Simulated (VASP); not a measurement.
# WSeS in VASP: single point with PBEsol+D4

Aim: the single point of WSeS with PBEsol+D4.

All numbers are computed with VASP 6.6.1; they aren't measurements. Logs are shortened: lines on timing, memory, paths and dates and some standing lists are left out, and cuts for length are marked.

## (1) The slab as given

The cell holds a slab with vacuum, 3 atoms: a = 3.189 Å, b = 3.189 Å, c = 21.400 Å, α = 90.00°, β = 90.00°, γ = 120.00°.

The cell was built by a generator and needn't be a form met in nature.

## (2) Single point, PBEsol+D4

Contents of INCAR:

```
SYSTEM = WSeS
PREC = Accurate ; ENCUT = 520
EDIFF = 1E-7 ; ISMEAR = 0
SIGMA = 0.04 ; LREAL = .FALSE.
LASPH = .TRUE. ; NELM = 100
ALGO = Normal ; ISIF = 2
LWAVE = .FALSE. ; LCHARG = .TRUE.
LDIPOL = .TRUE. ; IDIPOL = 3
DIPOL = 0.5 0.5 0.423 ; GGA = PS
IVDW = 13 ; LELF = .TRUE.
LVHAR = .TRUE. ; LVACPOTAV = .TRUE.
NBANDS = 20
```

Contents of KPOINTS:

```
regular mesh
0
G
  12 12 1
  0 0 0
```

Contents of POSCAR:

```
WSeS
1.0
    3.1894747023      0.0000000000      0.0000000000
   -1.5947373512      2.7621661169      0.0000000000
    0.0000000000      0.0000000000     21.4000000000
S W Se
1 1 1
Direct
    0.6666666667      0.3333333333      0.3488942461
    0.3333333333      0.6666666667      0.4207681918
    0.6666666667      0.3333333333      0.5007477412
```

Potentials or basis: VASP PAW PBE potentials, release 64 (S, W_sv, Se).

Command:

```bash
> cat potpaw_PBE.64/S/POTCAR potpaw_PBE.64/W_sv/POTCAR potpaw_PBE.64/Se/POTCAR > POTCAR
> mpirun -np 1 vasp_std > vasp.out
```

OUTCAR:

```text
SYSTEM = WSeS
   PREC = Accurate
   ENCUT = 520
   EDIFF = 1E-7
   ISMEAR = 0
   LREAL = .FALSE.
   LASPH = .TRUE.
   NELM = 100
   ISIF = 2
   GGA = PS
   IVDW = 13

 ion  position               nearest neighbor table
   1  0.667  0.333  0.349-   2 2.40   2 2.40   2 2.40
   2  0.333  0.667  0.421-   1 2.40   1 2.40   1 2.40   3 2.51   3 2.51   3 2.51
   3  0.667  0.333  0.501-   2 2.51   2 2.51   2 2.51

  LATTYP: Found a hexagonal cell.
 ALAT       =     3.1894747023
 C/A-ratio  =     6.7095688154

  Lattice vectors:

 A1 = (   3.1894747023,   0.0000000000,   0.0000000000)
 A2 = (  -1.5947373512,   2.7621661169,   0.0000000000)
 A3 = (   0.0000000000,   0.0000000000,  21.4000000000)

Analysis of symmetry for initial positions (statically):
=====================================================================
 Subroutine PRICEL returns:
 Original cell was already a primitive cell.

 Routine SETGRP: Setting up the symmetry group for a
 hexagonal supercell.

 Subroutine GETGRP returns: Found  6 space group operations
 (whereof  6 operations were pure point group operations)
 out of a pool of 24 trial point group operations.

The static configuration has the point symmetry C_3v.

Analysis of symmetry for dynamics (positions and initial velocities):
=====================================================================
 Subroutine PRICEL returns:
 Original cell was already a primitive cell.

 Routine SETGRP: Setting up the symmetry group for a
 hexagonal supercell.

 Subroutine GETGRP returns: Found  6 space group operations
 (whereof  6 operations were pure point group operations)
 out of a pool of 24 trial point group operations.

The dynamic configuration has the point symmetry C_3v.

 Subroutine INISYM returns: Found  6 space group operations
 (whereof  6 operations are pure point group operations),
 and found     1 'primitive' translations

----------------------------------------------------------------------------------------

                                     Primitive cell

  volume of cell :     188.5310

  direct lattice vectors                    reciprocal lattice vectors
     3.189474702  0.000000000  0.000000000     0.313531253  0.181017353  0.000000000
    -1.594737351  2.762166117  0.000000000     0.000000000  0.362034707  0.000000000
     0.000000000  0.000000000 21.400000000     0.000000000  0.000000000  0.046728972

  length of vectors
     3.189474702  3.189474702 21.400000000     0.362034707  0.362034707  0.046728972

  position of ions in fractional coordinates (direct lattice)
     0.666666667  0.333333333  0.348894246
     0.333333333  0.666666667  0.420768192
     0.666666667  0.333333333  0.500747741

  ion indices of the primitive-cell ions
   primitive index   ion index
                 1           1
                 2           2
                 3           3

----------------------------------------------------------------------------------------

 KPOINTS: regular mesh

Automatic generation of k-mesh.
 Grid dimensions read from file:
 generate k-points for:   12   12    1

 Generating k-lattice:

  Cartesian coordinates                     Fractional coordinates (reciprocal lattice)
     0.026127604  0.015084779  0.000000000     0.083333333  0.000000000  0.000000000
     0.000000000  0.030169559  0.000000000     0.000000000  0.083333333  0.000000000
     0.000000000  0.000000000  0.046728972     0.000000000  0.000000000  1.000000000

  Length of vectors
     0.030169559  0.030169559  0.046728972

  Shift w.r.t. Gamma in fractional coordinates (k-lattice)
     0.000000000  0.000000000  0.000000000

 Subroutine IBZKPT returns following result:
 ===========================================

 Found     19 irreducible k-points:

 Following reciprocal coordinates:
            Coordinates               Weight
  0.000000  0.000000  0.000000      1.000000
  0.083333  0.000000  0.000000      6.000000
  0.166667  0.000000  0.000000      6.000000
  0.250000  0.000000  0.000000      6.000000
  0.333333 -0.000000  0.000000      6.000000
  0.416667  0.000000  0.000000      6.000000
[... 11 lines left out ...]
  0.333333  0.250000  0.000000     12.000000
  0.333333  0.333333  0.000000      2.000000
   k-points           NKPTS =     19   k-points in BZ     NKDIM =     19   number of bands    NBANDS=     20
   number of dos      NEDOS =    301   number of ions     NIONS =      3
   total plane-waves  NPLWV =  92160
   dimension x,y,z NGX =    24 NGY =   24 NGZ =  160
   dimension x,y,z NGXF=    48 NGYF=   48 NGZF=  320
   ions per type =               1   1   1
   NGX,Y,Z   is equivalent  to a cutoff of  12.51, 12.51, 12.43 a.u.
   NGXF,Y,Z  is equivalent  to a cutoff of  25.02, 25.02, 24.86 a.u.
 SYSTEM =  WSeS
   PREC   = accura    normal or accurate (medium, high low for compatibility)
   ISTART =      0    job   : 0-new  1-cont  2-samecut
   ICHARG =      2    charge: 1-file 2-atom 10-const
   ISPIN  =      1    spin polarized calculation?
   LNONCOLLINEAR =      F non collinear calculations
   LSORBIT =      F    spin-orbit coupling
   LASPH  =      T    aspherical Exc in radial PAW
   ENCUT  =  520.0 eV  38.22 Ry    6.18 a.u.   5.93  5.93 39.79*2*pi/ulx,y,z
   NELM   =    100;   NELMIN=  2; NELMDL= -5     # of ELM steps
   EDIFF  = 0.1E-06   stopping-criterion for ELM
   LREAL  =      F    real-space projection
   EDIFFG = 0.1E-05   stopping-criterion for IOM
   NSW    =      0    number of steps for IOM
   IBRION =     -1    ionic relax: 0-MD 1-quasi-New 2-CG
   NFREE  =      0    steps in history (QN), initial steepest desc. (CG)
   ISIF   =      2    stress and relaxation
   ISYM   =      2    0-nonsym 1-usesym 2-fastsym
   POTIM  = 0.5000    time-step for ionic-motion
   TEBEG  =    0.0;   TEEND  =   0.0 temperature during run
   PSTRESS=    0.0 pullay stress
   NELECT =      26.0000    total number of electrons
   NUPDOWN=      -1.0000    fix difference up-down
   EMIN   =  10.00;   EMAX   =-10.00  energy-range for DOS
   EFERMI =   0.00;   METHOD = LEGACY
   ISMEAR =     0;   SIGMA  =   0.04  broadening in eV -4-tet -1-fermi 0-gaus
   EFERMI_NEDOS =   21; number of points for ismear=-14 and -15
   IALGO  =     38    algorithm
   IMIX   =      4    mixing-type and parameters
     AMIX     =   0.40;   BMIX     =  1.00
     AMIX_MAG =   1.60;   BMIX_MAG =  1.00
  volume/ion in A,a.u.               =      62.84       424.09
  Fermi-wavevector in a.u.,A,eV,Ry     =   0.845808  1.598345  9.733484  0.715391
  Thomas-Fermi vector in A             =   1.961055
   LORBIT       =      0    0 simple, 1 ext, 2 COOP (PROOUT), +10 PAW based schemes
   GGA     = PS    functional components
   LHFCALC =     F    Hartree Fock is set to
   AEXX    =    0.0000 exact exchange contribution
   IVDW    =    13    specifies the selected vdW correction
   LEPSILON=     F    determine dielectric tensor
   LRPA    =     F    only Hartree local field effects (RPA)
 non-spin polarized calculation
 Gauss-broadening in eV      SIGMA  =   0.04
  energy-cutoff  :      520.00
  volume of cell :      188.53
 maximum number of plane-waves:      5120
 NGX is ok and might be reduce to    24
   NGX = 11   NGY = 11   NGZ = 79

 number of electron      26.0000003 magnetization

 dipolmoment           0.000000      0.000000     -0.033287 electrons x Angstroem

 Free energy of the ion-electron system (eV)
  ---------------------------------------------------
  ext. energy  EPLUGINS =         0.00000000
  ---------------------------------------------------
  free energy    TOTEN  =       -24.21016440 eV

  energy without entropy =      -24.21016440  energy(sigma->0) =      -24.21016440

 E-fermi :  -1.5977     XC(G=0):  -3.7412

 val. band max:       -1.9082893875   @ k =   0.3333   0.3333   0.0000
 cond. band min:      -0.1048693572   @ k =   0.1667   0.1667   0.0000
 fundamental gap:      1.8034200303
 Fermi energy:        -1.5976918728

 k-point     1 :       0.0000    0.0000    0.0000
  band No.  band energies     occupation
      1     -75.7789      2.00000
      2     -40.0678      2.00000
      3     -39.8733      2.00000
      4     -39.8733      2.00000
      5     -16.8905      2.00000
      6     -15.3160      2.00000
[... 12 lines left out ...]
     19       3.4213      0.00000
     20       3.5891      0.00000

 k-point     2 :       0.0833    0.0000    0.0000
  band No.  band energies     occupation
      1     -75.7778      2.00000
      2     -40.0636      2.00000
      3     -39.8958      2.00000
      4     -39.8785      2.00000
      5     -16.7738      2.00000
      6     -15.2628      2.00000
[... 12 lines left out ...]
     19       3.6560      0.00000
     20       3.8178      0.00000

 k-point     3 :       0.1667    0.0000    0.0000
  band No.  band energies     occupation
      1     -75.7748      2.00000
      2     -40.0522      2.00000
      3     -39.9568      2.00000
      4     -39.8928      2.00000
      5     -16.4393      2.00000
      6     -15.1114      2.00000
[... 12 lines left out ...]
     19       4.0751      0.00000
     20       4.3116      0.00000

 k-point     4 :       0.2500    0.0000    0.0000
  band No.  band energies     occupation
      1     -75.7707      2.00000
      2     -40.0393      2.00000
      3     -40.0363      2.00000
      4     -39.9121      2.00000
      5     -15.9354      2.00000
      6     -14.8875      2.00000
[... 314 lines left out ...]
 k-point    18 :       0.3333    0.2500    0.0000
  band No.  band energies     occupation
      1     -75.7610      2.00000
      2     -40.1439      2.00000
      3     -40.0457      2.00000
      4     -39.9995      2.00000
      5     -14.4078      2.00000
      6     -14.2018      2.00000
[... 12 lines left out ...]
     19       5.6617      0.00000
     20       6.9826      0.00000

 k-point    19 :       0.3333    0.3333    0.0000
  band No.  band energies     occupation
      1     -75.7604      2.00000
      2     -40.1179      2.00000
      3     -40.0854      2.00000
      4     -39.9974      2.00000
      5     -14.3106      2.00000
      6     -14.1448      2.00000
[... 12 lines left out ...]
     19       5.0442      0.00000
     20       7.2675      0.00000

------------------------ aborting loop because EDIFF is reached ----------------------------------------

  DFT-D4 for vdW energy calculation

  Edisp (eV):   -0.55584

  FORCE on cell =-STRESS in cart. coord.  units (eV):
  Direction    XX          YY          ZZ          XY          YZ          ZX
  --------------------------------------------------------------------------------------
  -------------------------------------------------------------------------------------
  Total       0.07738     0.07738     0.08012    -0.00000    -0.00000     0.00000
  in kB       0.65755     0.65755     0.68085    -0.00000    -0.00000     0.00000
  external pressure =        0.67 kB  Pullay stress =        0.00 kB

 VOLUME and BASIS-vectors are now :
 -----------------------------------------------------------------------------
  energy-cutoff  :      520.00
  volume of cell :      188.53
      direct lattice vectors                 reciprocal lattice vectors
     3.189474702  0.000000000  0.000000000     0.313531253  0.181017353  0.000000000
    -1.594737351  2.762166117  0.000000000     0.000000000  0.362034707  0.000000000
     0.000000000  0.000000000 21.400000000     0.000000000  0.000000000  0.046728972

 POSITION                                       TOTAL-FORCE (eV/Angst)
 -----------------------------------------------------------------------------------
      1.59474      0.92072      7.46634         0.000000     -0.000000     -0.012395
     -0.00000      1.84144      9.00444        -0.000000      0.000000     -0.031736
      1.59474      0.92072     10.71600        -0.000000      0.000000      0.044132
 -----------------------------------------------------------------------------------
    total drift:                                0.000000      0.000000     -0.000172

  FREE ENERGIE OF THE ION-ELECTRON SYSTEM (eV)
  ---------------------------------------------------
  free  energy   TOTEN  =       -24.7660085703 eV

  energy  without entropy=      -24.7660085703  energy(sigma->0) =      -24.76600857

 vacuum level on the upper side and lower side of the slab         3.177         3.861
```

Wall time 1.8 min (1 thread of Intel Xeon Platinum 8259CL at 2.50GHz (Skylake/Cascade Lake), shared host); peak memory 0.33 GiB.

Results:

```
Free energy                            : -24.7660 eV
Largest force                          : 0.044 eV/Å
Band gap on the k mesh                 : 1.80 eV, indirect (least direct gap 1.91 eV)
Dispersion energy per atom             : -0.185 eV
Ionisation potential of the upper face : 5.09 eV
```

Forces on the atoms (eV/Å):
```
S    0.000  0.000 -0.012
W    0.000  0.000 -0.032
Se   0.000  0.000  0.044
```

Levels at points of the mesh, in eV from the valence-band top:
```tsv
k point	band 10	band 11	band 12	band 13	band 14	band 15	band 16	band 17
(0.00, 0.00, 0.00)	-2.37	-1.18	-1.18	-0.21	3.08	3.08	3.37	3.37
(0.50, 0.00, 0.00)	-3.22	-2.22	-0.96	-0.88	2.87	3.11	3.95	4.76
```

Caveat: the PAW data sets were made with another functional, which shifts forces and pressure a little; spin-orbit coupling is left out, which moves the levels of the heavy elements.
